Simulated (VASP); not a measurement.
Calculation: PBE0 hybrid, VASP's PBE PAW potentials (set 64) (plane waves; VASP).

Input for VASP

**INCAR**
```
SYSTEM = Mg3Sb2
PREC = Accurate
ENCUT = 300
EDIFF = 1E-6
NELM = 100
ALGO = Normal
LREAL = .FALSE.
LASPH = .TRUE.
ISMEAR = 0
SIGMA = 0.05
GGA = PE
AEXX = 0.25
HFRCUT = -1
LHFCALC = .TRUE.
PRECFOCK = Fast
ISYM = 3
LMAXMIX = 4
LWAVE = .FALSE.
LCHARG = .FALSE.
ISIF = 2
```

KPOINTS:
```
Automatic mesh
0
Gamma
4 4 2
0 0 0
```

POSCAR:
```
Mg3Sb2
1
    4.5725200000     0.0000000000     0.0000000000
   -2.2862600000     3.9599180000     0.0000000000
    0.0000000000     0.0000000000     7.2447500000
Mg Sb
3 2
Direct
  0.0000000000   0.0000000000   0.0000000000
  0.3333330000   0.6666670000   0.3666200000
  0.6666670000   0.3333330000   0.6333800000
  0.3333330000   0.6666670000   0.7718700000
  0.6666670000   0.3333330000   0.2281300000
```

POTCAR, in this order: Mg Sb (PBE.64 set). Program: vasp_std.

Output

File OUTCAR:
```
 ion  position               nearest neighbor table
   1  0.000  0.000  0.000-   4 3.11   5 3.11   4 3.11   5 3.11   5 3.11   4 3.11
   2  0.333  0.667  0.367-   5 2.82   5 2.82   5 2.82   4 2.94   3 3.27   3 3.27   3 3.27
   3  0.667  0.333  0.633-   4 2.82   4 2.82   4 2.82   5 2.94   2 3.27   2 3.27   2 3.27
   4  0.333  0.667  0.772-   3 2.82   3 2.82   3 2.82   2 2.94   1 3.11   1 3.11   1 3.11
   5  0.667  0.333  0.228-   2 2.82   2 2.82   2 2.82   3 2.94   1 3.11   1 3.11   1 3.11
  LATTYP: Found a hexagonal cell.
 ALAT       =     4.5725200000
 C/A-ratio  =     1.5844107844
 Subroutine PRICEL returns:
 Original cell was already a primitive cell.
 Subroutine GETGRP returns: Found 12 space group operations
The static configuration has the point symmetry D_3d.
The dynamic configuration has the point symmetry D_3d.
 Subroutine INISYM returns: Found 12 space group operations
 Subroutine IBZKPT returns following result:
 Found      8 irreducible k-points:

 Following reciprocal coordinates:
            Coordinates               Weight
  0.000000  0.000000  0.000000      1.000000
  0.250000  0.000000  0.000000      6.000000
  0.500000  0.000000  0.000000      3.000000
  0.250000  0.250000  0.000000      6.000000
  0.000000  0.000000  0.500000      1.000000
  0.250000  0.000000  0.500000      6.000000
  0.500000  0.000000  0.500000      3.000000
  0.250000  0.250000  0.500000      6.000000
 Subroutine IBZKPT_HF returns following result:
   k-points           NKPTS =      8   k-points in BZ     NKDIM =     32   number of bands    NBANDS=     12
   number of dos      NEDOS =    301   number of ions     NIONS =      5
   total plane-waves  NPLWV =  32928
   dimension x,y,z NGX =    28 NGY =   28 NGZ =   42
   dimension x,y,z NGXF=    56 NGYF=   56 NGZF=   84
   ions per type =               3   2
   PREC   = accura    normal or accurate (medium, high low for compatibility)
   ISTART =      0    job   : 0-new  1-cont  2-samecut
   ICHARG =      2    charge: 1-file 2-atom 10-const
   ISPIN  =      1    spin polarized calculation?
   LNONCOLLINEAR =      F non collinear calculations
...
```

### OSZICAR
```
       N       E                     dE             d eps       ncg     rms          rms(c)
DAV:   1    -0.255124917358E+04   -0.25512E+04   -0.38480E+03   192   0.638E+02
DAV:   2    -0.260129096909E+04   -0.50042E+02   -0.45681E+02   268   0.108E+02
DAV:   3    -0.260429015906E+04   -0.29992E+01   -0.29767E+01   224   0.310E+01
DAV:   4    -0.260434216655E+04   -0.52007E-01   -0.51950E-01   228   0.515E+00
DAV:   5    -0.192085312698E+02    0.25851E+04   -0.73523E+00   192   0.179E+01    0.275E+01
DAV:   6    -0.184788769706E+02    0.72965E+00   -0.13083E+00   208   0.582E+00    0.210E+01
DAV:   7    -0.183548339539E+02    0.12404E+00   -0.45342E-01   228   0.340E+00    0.143E+01
DAV:   8    -0.183398812122E+02    0.14953E-01   -0.91063E-02   220   0.160E+00    0.927E+00
DAV:   9    -0.183338028408E+02    0.60784E-02   -0.12212E-02   224   0.636E-01    0.571E+00
DAV:  10    -0.183304479380E+02    0.33549E-02   -0.15852E-03   220   0.262E-01    0.341E+00
DAV:  11    -0.183290307270E+02    0.14172E-02   -0.46382E-04   212   0.143E-01    0.197E+00
DAV:  12    -0.183285134346E+02    0.51729E-03   -0.19853E-04   208   0.903E-02    0.111E+00
DAV:  13    -0.183283348583E+02    0.17858E-03   -0.74183E-05   208   0.555E-02    0.618E-01
DAV:  14    -0.183282753148E+02    0.59544E-04   -0.27329E-05   208   0.344E-02    0.338E-01
DAV:  15    -0.183282568204E+02    0.18494E-04   -0.10619E-05   208   0.217E-02    0.183E-01
DAV:  16    -0.183282519786E+02    0.48418E-05   -0.43945E-06   204   0.141E-02    0.977E-02
DAV:  17    -0.183282512835E+02    0.69512E-06   -0.17891E-06   172   0.939E-03
   1 F= -.18328251E+02 E0= -.18328251E+02  d E =-.372620E-14
```

**OUTCAR**
```
------------------------ aborting loop because EDIFF is reached ----------------------------------------
  FORCE on cell =-STRESS in cart. coord.  units (eV):
  Direction    XX          YY          ZZ          XY          YZ          ZX
  --------------------------------------------------------------------------------------
  Total       -0.5432202     -0.5432201     -1.1119635      0.0000000      0.0000000      0.0000000
  in kB       -6.6347004     -6.6346988    -13.5811298      0.0000000      0.0000000      0.0000000
  external PRESSURE =      -8.9501764 kB  Pullay stress =       0.0000000 kB
  volume of cell :      131.18
      direct lattice vectors                 reciprocal lattice vectors
     4.572520000  0.000000000  0.000000000     0.218697786  0.126265241  0.000000000
    -2.286260000  3.959918000  0.000000000     0.000000000  0.252530482  0.000000000
     0.000000000  0.000000000  7.244750000     0.000000000  0.000000000  0.138030988
 POSITION                                       TOTAL-FORCE (eV/Angst)
 -----------------------------------------------------------------------------------
      0.00000      0.00000      0.00000        -0.000000      0.000000      0.000000
     -0.00000      2.63995      2.65607        -0.000000     -0.000000     -0.031646
      2.28626      1.31997      4.58868        -0.000000      0.000000      0.031646
     -0.00000      2.63995      5.59201        -0.000000      0.000000     -0.013801
      2.28626      1.31997      1.65274         0.000000      0.000000      0.013801
 -----------------------------------------------------------------------------------
    total drift:                                0.000000     -0.000001      0.000000
  FREE ENERGIE OF THE ION-ELECTRON SYSTEM (eV)
  ---------------------------------------------------
  free  energy   TOTEN  =       -18.3282512835 eV

  energy  without entropy=      -18.3282512835  energy(sigma->0) =      -18.32825128

  exchange ACFDT corr.  =         0.00000000  see jH, gK, PRB 81, 115126
```
(Selected blocks of OUTCAR.)

### OUTCAR
```
 val. band max:        3.7991829550   @ k =   0.0000   0.0000   0.0000

 cond. band min:       5.3283144999   @ k =   0.5000   0.0000   0.0000


 Fermi energy:         4.0550616059

 k-point     1 :       0.0000    0.0000    0.0000
  band No.  band energies     occupation
      1      -7.6616      2.00000
      2      -6.2293      2.00000
      3      -1.6972      2.00000
      4       2.5574      2.00000
      5       2.5574      2.00000
      6       3.3375      2.00000
      7       3.3375      2.00000
      8       3.7992      2.00000
      9       6.2117      0.00000
     10       6.2776      0.00000
     11       8.1532      0.00000
     12       8.1533      0.00000

 k-point     2 :       0.2500    0.0000    0.0000
  band No.  band energies     occupation
      1      -7.1792      2.00000
      2      -5.9733      2.00000
      3      -1.0995      2.00000
      4       0.0887      2.00000
      5       1.1041      2.00000
      6       1.7310      2.00000
      7       3.0668      2.00000
      8       3.1169      2.00000
      9       6.1309      0.00000
     10       7.3977      0.00000
     11       7.8301      0.00000
     12       8.3537      0.00000

 k-point     3 :       0.5000    0.0000    0.0000
  band No.  band energies     occupation
      1      -6.3955      2.00000
      2      -5.9108      2.00000
      3      -1.4098      2.00000
      4      -0.4132      2.00000
      5       0.1982      2.00000
      6       1.2201      2.00000
      7       1.4224      2.00000
      8       2.7595      2.00000
      9       5.3283      0.00000
     10       7.0180      0.00000
     11       7.1455      0.00000
     12       7.9042      0.00000

 k-point     4 :       0.2500    0.2500    0.0000
  band No.  band energies     occupation
      1      -6.4509      2.00000
      2      -5.8340      2.00000
      3      -0.8004      2.00000
      4      -0.4702      2.00000
      5       0.0455      2.00000
      6       0.5826      2.00000
...
```

Unless said otherwise, spin-orbit coupling is left out, though it shifts the bands of the heavy elements here.

The structure comes from a computed database's Mg3Sb2 entry; how it stands against other phases isn't given here. The cell was not relaxed at this level. The k-mesh is coarse (spacing up to 0.43 per Å, 2π included), so the numbers may not be converged in it. The run is one of a series of settings (AEXX = 0.25, GGA = PE, HFRCUT = -1, ISYM = 3, LHFCALC = .TRUE., PRECFOCK = Fast, KPOINTS 4×4×2 Γ-centred mesh, POTCAR Mg Sb (PBE.64 set) against the base run), some of them coarse on purpose.
